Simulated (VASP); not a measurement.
# MgO: band edges against strain on one scale

MgO, interface, 32 atoms in the cell. PBE, strained superlattice; PAW potentials Mg, O (PBE set).

Units of each material: 4; Strain of each half: 0.01.

## Input

INCAR.step1:
```
SYSTEM = MgO
ALGO = Normal
EDIFF = 1E-7
EDIFFG = -0.005
ENCUT = 600
IBRION = 2
ISIF = 3
ISMEAR = 0
KPAR = 4
LASPH = .True.
LCHARG = .False.
LREAL = .False.
LWAVE = .False.
NELM = 100
NSW = 30
PREC = Accurate
SIGMA = 0.05
```

INCAR.step2:
```
SYSTEM = MgO
ALGO = Normal
EDIFF = 1E-6
ENCUT = 500
ISMEAR = 0
KPAR = 4
LASPH = .True.
LCHARG = .False.
LREAL = .False.
LVHAR = .True.
LWAVE = .False.
NELM = 100
PREC = Accurate
SIGMA = 0.05
```

INCAR.step4, as INCAR.step2 but for:
```
+ NCORE = 2
```

KPOINTS.step1:
```
k-points
0
Gamma
  9 9 9
```

KPOINTS.step2:
```
k-points
0
Gamma
  8 8 6
```

KPOINTS.step4:
```
k-points
0
Gamma
  8 8 1
```

POSCAR.step1:
```
MgO
1.0
    0.0000000000      2.0970013900      2.0970013900
    2.0970013900      0.0000000000      2.0970013900
    2.0970013900      2.0970013900      0.0000000000
Mg O
1 1
Direct
    0.0000000000      0.0000000000      0.0000000000
    0.5000000000      0.5000000000      0.5000000000
```

POSCAR.step2:
```
MgO
1.0
    3.0016772300      0.0000000000      0.0000000000
    0.0000000000      3.0016772300      0.0000000000
    0.0000000000      0.0000000000      4.2025625221
Mg O
2 2
Direct
    0.0000000000      0.0000000000      0.0000000000
    0.5000000000      0.5000000000      0.5000000000
    0.5000000000      0.5000000000      0.0000000000
    0.0000000000      0.0000000000      0.5000000000
```

POSCAR.step3:
```
MgO
1.0
    3.0016772300      0.0000000000      0.0000000000
    0.0000000000      3.0016772300      0.0000000000
    0.0000000000      0.0000000000      4.2874627750
Mg O
2 2
Direct
    0.0000000000      0.0000000000      0.0000000000
    0.5000000000      0.5000000000      0.5000000000
    0.5000000000      0.5000000000      0.0000000000
    0.0000000000      0.0000000000      0.5000000000
```

POSCAR.step4:
```
MgO
1.0
    3.0016772300      0.0000000000      0.0000000000
    0.0000000000      3.0016772300      0.0000000000
    0.0000000000      0.0000000000     33.9601011884
Mg O
16 16
Direct
    0.0000000000      0.0000000000      0.0000000000
    0.5000000000      0.5000000000      0.0618750000
    0.0000000000      0.0000000000      0.1237500000
    0.5000000000      0.5000000000      0.1856250000
    0.0000000000      0.0000000000      0.2475000000
    0.5000000000      0.5000000000      0.3093750000
    0.0000000000      0.0000000000      0.3712500000
    0.5000000000      0.5000000000      0.4331250000
    0.0000000000      0.0000000000      0.4950000000
    0.5000000000      0.5000000000      0.5581250000
    0.0000000000      0.0000000000      0.6212500000
    0.5000000000      0.5000000000      0.6843750000
    0.0000000000      0.0000000000      0.7475000000
    0.5000000000      0.5000000000      0.8106250000
    0.0000000000      0.0000000000      0.8737500000
    0.5000000000      0.5000000000      0.9368750000
    0.5000000000      0.5000000000      0.0000000000
    0.0000000000      0.0000000000      0.0618750000
    0.5000000000      0.5000000000      0.1237500000
    0.0000000000      0.0000000000      0.1856250000
    0.5000000000      0.5000000000      0.2475000000
    0.0000000000      0.0000000000      0.3093750000
    0.5000000000      0.5000000000      0.3712500000
    0.0000000000      0.0000000000      0.4331250000
    0.5000000000      0.5000000000      0.4950000000
    0.0000000000      0.0000000000      0.5581250000
    0.5000000000      0.5000000000      0.6212500000
    0.0000000000      0.0000000000      0.6843750000
    0.5000000000      0.5000000000      0.7475000000
    0.0000000000      0.0000000000      0.8106250000
    0.5000000000      0.5000000000      0.8737500000
    0.0000000000      0.0000000000      0.9368750000
```

Commands (each step's output is kept before the next begins):
```
cat potpaw_PBE.64/Mg/POTCAR potpaw_PBE.64/O/POTCAR > POTCAR
cp INCAR.step1 INCAR
cp KPOINTS.step1 KPOINTS
cp POSCAR.step1 POSCAR
mpirun -np 8 vasp_std > vasp.out
rm WAVECAR CHG
cp INCAR.step2 INCAR
cp KPOINTS.step2 KPOINTS
cp POSCAR.step2 POSCAR
mpirun -np 8 vasp_std > vasp.out
rm WAVECAR CHG
cp POSCAR.step3 POSCAR
mpirun -np 8 vasp_std > vasp.out
rm WAVECAR CHG
cp INCAR.step4 INCAR
cp KPOINTS.step4 KPOINTS
cp POSCAR.step4 POSCAR
mpirun -np 8 vasp_std > vasp.out
```

## Result

- Valence top per relative strain along the stack (eV): 0.40
- Conduction bottom per relative strain (eV): -9.40
- Valence top by core potentials (eV): 0.40

Limits: the edges are the highest filled and the lowest empty level on the mesh run, without spin-orbit coupling; the atoms keep their relative places in the strained layers; where strain splits an edge, another branch can lead in the pressed half than in the stretched one.

VASP 6.6.1 took 59 s on 8 cores (AMD EPYC 9R45 (Zen 5)), a shared host.
